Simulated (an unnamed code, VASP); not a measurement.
# Cross-check of BeAgH3 between VASP and the unnamed code

Aim: how closely do two programs agree when they are given the same cell, functional and k mesh? The cell is generated by rule, not measured, and may not be a known phase. The cell is taken from a series of runs on this material, whose earlier steps may have relaxed, scaled, displaced or heated it; both programs get it as it stands.

Calculated with the unnamed code; plane waves, with VASP 6.6.1 beside it; PBE.

The structure was built from a prototype and need not be the compound's stable phase.

### Step 1. The starting structure

The structure is cubic, space group Pm-3m (No. 221). The conventional cell has a = 3.390 Å, b = 3.390 Å, c = 3.390 Å, α = 90.00°, β = 90.00°, γ = 90.00°. Ag has 12 H at 2.40 Å nearest. Be has 6 H at 1.70 Å nearest. Nearest to H lie 2 Be at 1.70 Å. Farther neighbours are not listed.

Structure file:

```cif
data_structure
_symmetry_space_group_name_H-M 'P 1'
_symmetry_Int_Tables_number 1
_cell_length_a 3.3904
_cell_length_b 3.3904
_cell_length_c 3.3904
_cell_angle_alpha 90.000
_cell_angle_beta 90.000
_cell_angle_gamma 90.000
_cell_volume 38.97
loop_
_atom_site_label
_atom_site_type_symbol
_atom_site_fract_x
_atom_site_fract_y
_atom_site_fract_z
_atom_site_occupancy
Ag1 Ag 0.00000 0.00000 0.00000 1
Be2 Be 0.50000 0.50000 0.50000 1
H3 H 0.50000 0.50000 0.00000 1
H4 H 0.50000 0.00000 0.50000 1
H5 H 0.00000 0.50000 0.50000 1
```

### Step 2. The unnamed code: relaxation of cell and atoms, PBE

Unnamed-code runs on norm-conserving files, of PseudoDojo where its log says so.

The relaxed volume is the usual yardstick between codes: in a stiff, nearly cubic crystal its relative difference is about their pressure difference at one cell divided by the bulk modulus.

File input.yaml:

```yaml
crystal:
  lattice:
    - [3.3904137729, 0.0, 0.0]
    - [0.0, 3.3904137729, 0.0]
    - [0.0, 0.0, 3.3904137729]
  atoms:
    - { symbol: Ag, position: [0.0, 0.0, 0.0] }
    - { symbol: Be, position: [0.5, 0.5, 0.5] }
    - { symbol: H, position: [0.5, 0.5, 0.0] }
    - { symbol: H, position: [0.5, 0.0, 0.5] }
    - { symbol: H, position: [0.0, 0.5, 0.5] }
kpoints:
  mp_grid: { grid: [8, 8, 8] }
hamiltonian:
  xc: pbe
  pseudopotentials: { kind: nc, accuracy: standard }
scf:
  occupations: { method: gaussian, width: 0.1 }
output:
  forces: true
  stress: true
  eigenvalues: true
relax:
  adjacent_minimum: "off"
  f_tol: 0.003
  max_steps: 80
  cell: { stress_tol: 0.03 }
```

Started as:

```sh
$ dft run input.yaml --threads 4 --pin off --max-ram 8192MiB --backend cpu --events-out ev --progress --plain --runs-dir out
```

Numbers of over 12 decimals in the logs are rounded to 6 here.

The program printed:

```text
Engine: dft, x86_64-unknown-linux-gnu
Pseudopotentials: kind: nc
Pseudopotential: Ag, nc, valence charge 19, recommended cutoff 1115.666836 eV (normal), Ag.nc.paw (PseudoDojo's, or run here from an input of PseudoDojo's; its table is named by hamiltonian.pseudopotentials.accuracy)
Pseudopotential: Be, nc, valence charge 4, recommended cutoff 1197.300995 eV (normal), Be.nc.paw (PseudoDojo's, or run here from an input of PseudoDojo's; its table is named by hamiltonian.pseudopotentials.accuracy)
Pseudopotential: H, nc, valence charge 1, recommended cutoff 979.609905 eV (normal), H.nc.paw (PseudoDojo's, or run here from an input of PseudoDojo's; its table is named by hamiltonian.pseudopotentials.accuracy)
Functional definition: PBE
  parameter kappa = 0.804
  parameter beta = 0.066725
  exchange = pbe_x(kappa = kappa, mu = beta*pi^2/3)
  correlation = pbe_c(beta = beta)
Crystal: 5 atoms, lattice volume = 38.972 Å³
Basis set: ecut = 1197.300995 eV, 3743 PW (Γ), exchange–correlation on 80×80×80 points (8 copies of the dense FFT grid, shifted against one another)
Bands: 18, of which v1, the nominal top of the filled ones, is band 13 counted from 1 (12 counted from 0)
Symmetry: 48 space group operations
Space group: Pm-3m (ITA 221), of the structure as read, at distance tolerance 3.4e-5 Å
k-points: 35 of 512
Non-local potential: Ag, projectors of the file, l = 0: 2, l = 1: 2, l = 2: 2
Non-local potential: Be, projectors of the file, l = 0: 2, l = 1: 2
Non-local potential: H, projectors of the file, l = 0: 2, l = 1: 1
Initial density: superposition of atomic densities (chi_scale 0.1, normalization cell, long waves kept (reshape's long-wave potential 0.00 eV rms))
Initial wavefunctions: pseudopotential atomic-orbital guess
Functional: x = pbe(κ = 0.804, μ = 0.219515), c = pbe(β = 0.066725)
SCF iter   1: F=—  HF=-4644.570910 eV  |F-HF|=—  |Δ(HF+E_count)|=         —  Δρ=9.36e-2  dr2=4.72e0  ethr=3.10e-3  ⟨swp⟩=6.1  Hψ=3631  notcnv=0
preconditioner: auto → none  [metal: Δε(μ)=0.129 eV  Ē_g=8.945 eV  σ=0.100 eV  W_gap=0.50  n_scr=6 (ndim 8)  ℏωp=23.8 eV  f_vac=0.000  D(μ)=0.49/eV (n_scr^D=0)  sad-step TF]
SCF iter   2: F=—  HF=-4643.510396 eV  |F-HF|=—  |Δ(HF+E_count)|=    1.06e0  Δρ=4.48e-2  dr2=9.01e-1  ethr=3.10e-3  ⟨swp⟩=3.2  Hψ=1369  notcnv=0  defer=31
SCF iter   3: F=—  HF=-4643.185532 eV  |F-HF|=—  |Δ(HF+E_count)|=   3.25e-1  Δρ=1.61e-2  dr2=1.27e-1  ethr=3.10e-3  ⟨swp⟩=2.9  Hψ=1287  notcnv=0  defer=31
SCF iter   4: F=—  HF=-4643.148609 eV  |F-HF|=—  |Δ(HF+E_count)|=   3.69e-2  Δρ=3.26e-3  dr2=2.44e-3  ethr=4.89e-4  ⟨swp⟩=2.4  Hψ=993  notcnv=0  defer=31
SCF iter   5: F=—  HF=-4643.149238 eV  |F-HF|=—  |Δ(HF+E_count)|=   6.28e-4  Δρ=1.56e-3  dr2=1.24e-3  ethr=9.39e-6  ⟨swp⟩=2.1  Hψ=1231  notcnv=0  defer=29
SCF iter   6: F=—  HF=-4643.148902 eV  |F-HF|=—  |Δ(HF+E_count)|=   3.36e-4  Δρ=6.47e-4  dr2=2.02e-4  ethr=4.76e-6  ⟨swp⟩=2.2  Hψ=827  notcnv=0  defer=29
SCF iter   7: F=—  HF=-4643.148843 eV  |F-HF|=—  |Δ(HF+E_count)|=   5.83e-5  Δρ=1.72e-4  dr2=1.47e-5  ethr=7.77e-7  ⟨swp⟩=2.0  Hψ=794  notcnv=0  defer=29
SCF iter   8: F=—  HF=-4643.148757 eV  |F-HF|=—  |Δ(HF+E_count)|=   8.66e-5  Δρ=1.21e-5  dr2=6.89e-8  ethr=3.85e-10  ⟨swp⟩=10.8  Hψ=4088  notcnv=0
SCF iter   9: F=-4643.148757 eV  HF=-4643.148757 eV  |F-HF|=2.12e-9  |Δ(HF+E_count)|=   1.82e-8  Δρ=2.19e-6  dr2=2.41e-9  ethr=2.65e-10  ⟨swp⟩=3.1  Hψ=2276  notcnv=0
SCF 1 converged in 9 iterations: F = -4643.148757 eV  dr2 = 2.41e-9
relax step   1: F+E_penalty+E_count = -4643.14875676 eV  Δ(F+E_penalty+E_count) = +0.000e0 eV  max|allowed force component| = 4.452e-29 eV/Å  Δτ_max = 0.0000 Å  P = +0.335 GPa  Ω = 38.972 Å³  (9 SCF iters, dr2 threshold 1.00e-7 eV, accepted)
[...]
relax step   2: F+E_penalty+E_count = -4643.14889114 eV  Δ(F+E_penalty+E_count) = -1.344e-4 eV  max|allowed force component| = 1.023e-29 eV/Å  Δτ_max = 0.0000 Å  P = -0.111 GPa  Ω = 39.187 Å³  energy of the carried Pulay correction = -1.410e-5 eV  (4 SCF iters, dr2 threshold 2.81e-7 eV, accepted)
[...]
relax step   3: F+E_penalty+E_count = -4643.14891350 eV  Δ(F+E_penalty+E_count) = -2.236e-5 eV  max|allowed force component| = 6.993e-30 eV/Å  Δτ_max = 0.0000 Å  P = -0.001 GPa  Ω = 39.134 Å³  energy of the carried Pulay correction = -1.059e-5 eV  (4 SCF iters, dr2 threshold 3.07e-8 eV, accepted)
[...]
relax step   4: F+E_penalty+E_count = -4643.14892474 eV  Δ(F+E_penalty+E_count) = -1.125e-5 eV  max|allowed force component| = 8.469e-30 eV/Å  Δτ_max = 0.0000 Å  P = +0.000 GPa  Ω = 39.134 Å³  stress off target by 4.25e-4 GPa  SCF on the basis re-selected at this cell (its energy is not comparable with the rows above)  (4 SCF iters)
basis re-selected at this cell: Δ(F+E_penalty+E_count) = -1.125e-5 eV, ΔP = +0.002 GPa vs the last step (what re-selecting the basis moved, of the pressure what is left beyond the Pulay correction that the steps carried, after the strain that the cell walked since its last selection, with what the two solves' SCF thresholds leave and, on support functions, any second-order correction that the steps lacked; it is no m [...]
SCF converged after 4 iterations
Free energy (F): -4643.148925 eV
Harris-Foulkes:  -4643.148925 eV  (|F-HF|=8.19e-12)
Internal energy: -4643.148510 eV  (E = F + TS)
E sigma→0 (E₀):  -4643.148717 eV
Entropy (-TS):   -0.000415 eV (-0.083 meV/atom)
Fermi energy:    10.248659 eV
--- Per-component energies (eV) ---
  E_band       = -533.477953
  E_kinetic    = 1729.737691
  E_local      = -3983.792286  (includes V_loc(G=0)·N_el)
  E_nonlocal   = -302.370014
  E_hartree    = 1336.473614
  E_xc         = -725.135983
  E_vxc        = -650.000320  (∫ρ·V_xc dr)
  E_ewald      = -2698.061531
  E_smearing   = -0.000415  (= −TS)
  E_closure    = 0.000000  (closes the sum)
  Σ components = -4643.148925   (vs F -4643.148925, Δ=0.00e0)
--- Forces (eV/Å), atoms counted from 1 ---
  atom   1  Ag    -0.00000000     0.00000000     0.00000000
  atom   2  Be     0.00000000    -0.00000000    -0.00000000
  atom   3  H      0.00000000     0.00000000     0.00000000
  atom   4  H     -0.00000000    -0.00000000     0.00000000
  atom   5  H     -0.00000000     0.00000000     0.00000000
  max |Σ_I F_I| component: 1.02e-29 eV/Å
--- Stress (GPa, compression-positive) ---
        0.000425      -0.000000       0.000000
       -0.000000       0.000425       0.000000
        0.000000       0.000000       0.000425
  P = ⅓ Tr σ = 0.0004 GPa (0.004 kbar)
--- Band table (eV; the first three rows and the last of 35) ---
  k-point 0: bands = [... 9 lower, 5.9923, 5.9923, 10.2498, 10.2498, 12.0170, 12.0170, 12.0170, 15.6967, ... 1 higher]
  k-point 1: bands = [... 9 lower, 5.9048, 5.9985, 8.9241, 10.1099, 12.2880, 12.2880, 13.1483, 16.3046, ... 1 higher]
  k-point 2: bands = [... 9 lower, 5.7095, 6.0136, 7.4641, 9.7554, 13.0168, 13.0168, 14.0218, 18.1677, ... 1 higher]
  k-point 34: bands = [... 9 lower, 6.3660, 8.5363, 8.5363, 8.5363, 10.0470, 12.0653, 12.0653, 12.0653, ... 1 higher]
--- Relaxed structure (3 steps of the walk, 3 accepted, 1 SCFs on fresh bases) ---
  F+E_penalty+E_count = -4643.14892474 eV   max|allowed force component| = 8.469e-30 eV/Å   (the final SCF, on the basis selected at the relaxed cell)
  cell:  # Å, volume = 39.1336 Å³
    - [3.395080, 0, 0]
    - [0, 3.395080, 0]
    - [0.0, 0, 3.395080]
  atoms:
    - { symbol: Ag, position: [0, 0, 0] }
    - { symbol: Be, position: [0.5, 0.5, 0.5] }
    - { symbol: H, position: [0.5, 0.5, 0] }
    - { symbol: H, position: [0.5, 0, 0.5] }
    - { symbol: H, position: [0, 0.5, 0.5] }
```

It took 9.5 s on 4 threads of Intel Xeon at 2.70GHz, shared host; peak memory 0.47 GiB.

Reading the cycles: dr2 is the Hartree energy of the density residual (eV), the measure of convergence; HF is the Harris–Foulkes estimate of the energy, which meets the free energy F at convergence.

### Step 3. VASP: relaxation of cell and atoms, PBE

The same cell, functional, mesh and smearing now go to VASP, with its own data sets.

Lines of VASP's logs that name or quote its potential files are left out.

File INCAR:

```
SYSTEM = BeAgH3
  PREC = Accurate
  ENCUT = 600
  EDIFF = 1E-6
  ISMEAR = 0
  SIGMA = 0.1
  LREAL = .FALSE.
  LASPH = .TRUE.
  NELM = 100
  ALGO = Normal
  ISIF = 3
  LWAVE = .FALSE.
  LCHARG = .FALSE.
  GGA = PE
  IBRION = 2
  NSW = 100
  EDIFFG = -0.003
```

File POSCAR:

```
BeAgH3
1.0
    3.3904137729      0.0000000000      0.0000000000
    0.0000000000      3.3904137729      0.0000000000
    0.0000000000      0.0000000000      3.3904137729
Ag Be H
1 1 3
Direct
    0.0000000000      0.0000000000      0.0000000000
    0.5000000000      0.5000000000      0.5000000000
    0.5000000000      0.5000000000      0.0000000000
    0.5000000000      0.0000000000      0.5000000000
    0.0000000000      0.5000000000      0.5000000000
```

File KPOINTS:

```
regular mesh
0
G
  8 8 8
  0 0 0
```

Potentials, in the order of the species: Ag, Be and H (PBE family, release 64).

Started as:

```sh
$ mpirun -np 1 vasp_std > vasp.out
```

The program printed:

```text
[banner, memory and clock lines left out]
POSCAR found type information on POSCAR AgBeH
 POSCAR found :  3 types and       5 ions
 LDA part: xc-table for (Slater+PW92), standard interpolation
 POSCAR, INCAR and KPOINTS ok, starting setup
 FFT: planning ... GRIDC
 FFT: planning ... GRID_SOFT
 FFT: planning ... GRID
 WAVECAR not read
 entering main loop
N       E                     dE             d eps       ncg     rms          rms(c)
DAV:   1     0.617095809540E+02    0.61710E+02   -0.80540E+03   856   0.134E+03
DAV:   2    -0.135371823882E+02   -0.75247E+02   -0.67316E+02   928   0.234E+02
DAV:   3    -0.154001858962E+02   -0.18630E+01   -0.18335E+01  1000   0.415E+01
DAV:   4    -0.154133063566E+02   -0.13120E-01   -0.13118E-01   900   0.366E+00
DAV:   5    -0.154134396319E+02   -0.13328E-03   -0.13327E-03   988   0.376E-01    0.719E+00
DAV:   6    -0.143454924861E+02    0.10679E+01   -0.26027E+00   908   0.225E+01    0.676E+00
DAV:   7    -0.142151606985E+02    0.13033E+00   -0.33229E-01   860   0.563E+00    0.325E+00
DAV:   8    -0.141741576596E+02    0.41003E-01   -0.60382E-02   940   0.254E+00    0.502E-01
DAV:   9    -0.141747639069E+02   -0.60625E-03   -0.42598E-03   924   0.725E-01    0.116E-01
DAV:  10    -0.141745898592E+02    0.17405E-03   -0.21117E-04   908   0.204E-01    0.404E-02
DAV:  11    -0.141745864401E+02    0.34191E-05   -0.39275E-05   944   0.623E-02    0.143E-02
DAV:  12    -0.141745888701E+02   -0.24300E-05   -0.19765E-06   828   0.170E-02    0.194E-03
DAV:  13    -0.141745888697E+02    0.39427E-09   -0.21595E-07   448   0.454E-03
   1 F= -.14174589E+02 E0= -.14174377E+02  d E =-.141746E+02
       N       E                     dE             d eps       ncg     rms          rms(c)
DAV:   1    -0.141749190969E+02   -0.33023E-03   -0.46884E-03   840   0.913E-01    0.116E-01
DAV:   2    -0.141746449904E+02    0.27411E-03   -0.91800E-04   856   0.475E-01    0.483E-02
DAV:   3    -0.141746380920E+02    0.68984E-05   -0.21459E-05   884   0.486E-02    0.318E-02
DAV:   4    -0.141746328445E+02    0.52475E-05   -0.30451E-06   852   0.201E-02    0.187E-03
DAV:   5    -0.141746327206E+02    0.12391E-06   -0.31744E-07   432   0.810E-03
   2 F= -.14174633E+02 E0= -.14174421E+02  d E =-.438510E-04
       N       E                     dE             d eps       ncg     rms          rms(c)
DAV:   1    -0.141748838698E+02   -0.25103E-03   -0.39559E-03   840   0.838E-01    0.107E-01
DAV:   2    -0.141746514203E+02    0.23245E-03   -0.77949E-04   856   0.438E-01    0.445E-02
DAV:   3    -0.141746454809E+02    0.59394E-05   -0.18296E-05   872   0.448E-02    0.293E-02
DAV:   4    -0.141746408618E+02    0.46191E-05   -0.26000E-06   852   0.186E-02    0.173E-03
DAV:   5    -0.141746407518E+02    0.11001E-06   -0.27327E-07   420   0.750E-03
   3 F= -.14174641E+02 E0= -.14174429E+02  d E =-.518821E-04
[... lines that VASP prints between these steps are left out, but for these:]
 reached required accuracy - stopping structural energy minimisation
```

From OUTCAR (step 3):

```text
 ion  position               nearest neighbor table
   1  0.000  0.000  0.000-   2 2.94   2 2.94   2 2.94   2 2.94   2 2.94   2 2.94   2 2.94   2 2.94

   2  0.500  0.500  0.500-   1 2.94   1 2.94   1 2.94   1 2.94   1 2.94   1 2.94   1 2.94   1 2.94

   3  0.500  0.500  0.000-
   4  0.500  0.000  0.500-
   5  0.000  0.500  0.500-

----------------------------------------------------------------------------------------

  volume of cell :      38.9725

  direct lattice vectors                    reciprocal lattice vectors
     3.390413773  0.000000000  0.000000000     0.294949250  0.000000000  0.000000000
     0.000000000  3.390413773  0.000000000     0.000000000  0.294949250  0.000000000
     0.000000000  0.000000000  3.390413773     0.000000000  0.000000000  0.294949250

 Following reciprocal coordinates:
            Coordinates               Weight
  0.000000  0.000000  0.000000      1.000000
  0.125000  0.000000  0.000000      6.000000
  0.250000  0.000000  0.000000      6.000000
  0.375000  0.000000  0.000000      6.000000
  0.500000  0.000000  0.000000      3.000000
  0.125000  0.125000  0.000000     12.000000
  0.250000  0.125000  0.000000     24.000000
  0.375000  0.125000  0.000000     24.000000
  0.500000  0.125000  0.000000     12.000000
  0.250000  0.250000  0.000000     12.000000
  0.375000  0.250000  0.000000     24.000000
  0.500000  0.250000  0.000000     12.000000
  0.375000  0.375000  0.000000     12.000000
  0.500000  0.375000  0.000000     12.000000
  0.500000  0.500000  0.000000      3.000000
  0.125000  0.125000  0.125000      8.000000
  0.250000  0.125000  0.125000     24.000000
  0.375000  0.125000  0.125000     24.000000
  0.500000  0.125000  0.125000     12.000000
  0.250000  0.250000  0.125000     24.000000
[...]
10      10.0707      0.00000
     11      10.2040      0.00000
     12      13.9446      0.00000

 k-point    10 :       0.2500    0.2500    0.0000
  band No.  band energies     occupation
      1      -3.9097      2.00000
      2      -0.1324      2.00000
      3      -0.0550      2.00000
      4       0.9779      2.00000
      5       1.2601      2.00000
      6       1.3523      2.00000
      7       2.7192      2.00000
      8       4.1620      2.00000
      9       7.8562      0.00000
     10       9.2306      0.00000
     11      11.9905      0.00000
     12      12.9768      0.00000

 k-point    11 :       0.3750    0.2500    0.0000
  band No.  band energies     occupation
      1      -3.1401      2.00000
      2      -0.8888      2.00000
      3       0.2010      2.00000
      4       0.9038      2.00000
      5       1.1443      2.00000
      6       1.3546      2.00000
      7       2.2369      2.00000
      8       4.1696      2.00000
      9       7.6832      0.00000
     10       9.7994      0.00000
     11      11.0523      0.00000
     12      13.7703      0.00000

 k-point    12 :       0.5000    0.2500    0.0000
  band No.  band energies     occupation
      1      -2.4535      2.00000
      2      -1.6327      2.00000
      3       0.3997      2.00000
      4       0.7978      2.00000
      5       1.0868      2.00000
      6       1.3679      2.00000
      7       2.0895      2.00000
      8       4.2236      2.00000
      9       7.6296      0.00000
     10      10.0768      0.00000
     11      10.6516      0.00000
     12      13.7871      0.00000

 [... further k-points ...]

------------------------ aborting loop because EDIFF is reached ----------------------------------------

  FORCE on cell =-STRESS in cart. coord.  units (eV):
  Direction    XX          YY          ZZ          XY          YZ          ZX
  --------------------------------------------------------------------------------------
  augment    92.56471    92.56471    92.56471     0.00000     0.00000     0.00000
  -------------------------------------------------------------------------------------
  Total       -0.0023863     -0.0023863     -0.0023863     -0.0000000      0.0000000     -0.0000000
  in kB       -0.0978439     -0.0978439     -0.0978439     -0.0000000      0.0000000     -0.0000000
  external PRESSURE =      -0.0978439 kB  Pullay stress =       0.0000000 kB

 VOLUME and BASIS-vectors are now :
 -----------------------------------------------------------------------------
  energy-cutoff  :      600.00
  volume of cell :       39.07
      direct lattice vectors                 reciprocal lattice vectors
     3.393369925  0.000000000 -0.000000000     0.294692304 -0.000000000 -0.000000000
     0.000000000  3.393369925 -0.000000000    -0.000000000  0.294692304  0.000000000
     0.000000000 -0.000000000  3.393369925     0.000000000  0.000000000  0.294692304

 POSITION                                       TOTAL-FORCE (eV/Angst)
 -----------------------------------------------------------------------------------
      0.00000      0.00000      0.00000        -0.000000      0.000000      0.000000
      1.69668      1.69668      1.69668         0.000000     -0.000000      0.000000
      1.69668      1.69668     -0.00000         0.000000     -0.000000      0.000000
      1.69668     -0.00000      1.69668         0.000000     -0.000000      0.000000
      0.00000      1.69668      1.69668         0.000000     -0.000000      0.000000
 -----------------------------------------------------------------------------------
    total drift:                               -0.000000     -0.000000     -0.000000

  FREE ENERGIE OF THE ION-ELECTRON SYSTEM (eV)
  ---------------------------------------------------
  free  energy   TOTEN  =       -14.1746407518 eV

  energy  without entropy=      -14.1742175121  energy(sigma->0) =      -14.17442913

 reached required accuracy - stopping structural energy minimisation

[... 12 further parts left out ...]
```

CONTCAR:

```
BeAgH3
   1.00000000000000
     3.3933699252636340    0.0000000000000000   -0.0000000000000000
     0.0000000000000000    3.3933699252636340   -0.0000000000000000
     0.0000000000000000   -0.0000000000000000    3.3933699252636340
  Ag              Be              H
     1     1     3
Direct
     0.0000000000000000    0.0000000000000000    0.0000000000000000
     0.5000000000000000    0.5000000000000000    0.5000000000000000
     0.5000000000000000    0.5000000000000000    0.0000000000000000
     0.5000000000000000    0.0000000000000000    0.5000000000000000
     0.0000000000000000    0.5000000000000000    0.5000000000000000
```

### Step 4. Comparison

Known differences besides the potentials themselves: the data sets hold 26 valence electrons in the unnamed code (on norm-conserving files, of PseudoDojo where its log says so) and 16 in VASP; the cutoff is 1197.3 eV in the unnamed code and 600 eV in VASP; the unnamed code adds a Pulay correction to the stress that steers its cell, VASP none. Total energies have different zeros and are not compared.

Both answers:

| quantity | unnamed code | VASP | difference |
| --- | --- | --- | --- |
| volume (Å³) | 39.13 | 39.07 | +0.15 % |
| edge a after relaxation, in the typed setting (Å) | 3.395 | 3.393 | +0.05 % |

### Step 5. Results

| Property | Result |
| --- | --- |
| difference in volume (relaxation of cell and atoms, PBE) | 0.15 % |

**Reading.** The difference in volume is 0.15 % (relaxation of cell and atoms, PBE), within the 1.2 % picked in this series as the mark of a large difference, as far as the stopping tolerances let one tell. The data sets hold unlike numbers of valence electrons (26 in the unnamed code and 16 in VASP), so part of the differences may come from the potentials. How closely two codes agree says nothing of how well the functional describes the real material.

[Lines on the potential files, build, host, timing and source positions are cut from VASP's logs without a mark.]

[Logs are printed without paths, hosts, clocks, repeated set-up lines and the standing remarks that a program may print on its own settings, such as how far it seeks lower states.]

[Hosts, paths, dates, database ids (printed as entryN), source tags and the programs' standing remarks are cut or masked in the printed files.]

[VASP runs that did not converge can be left out without a line of their own.]
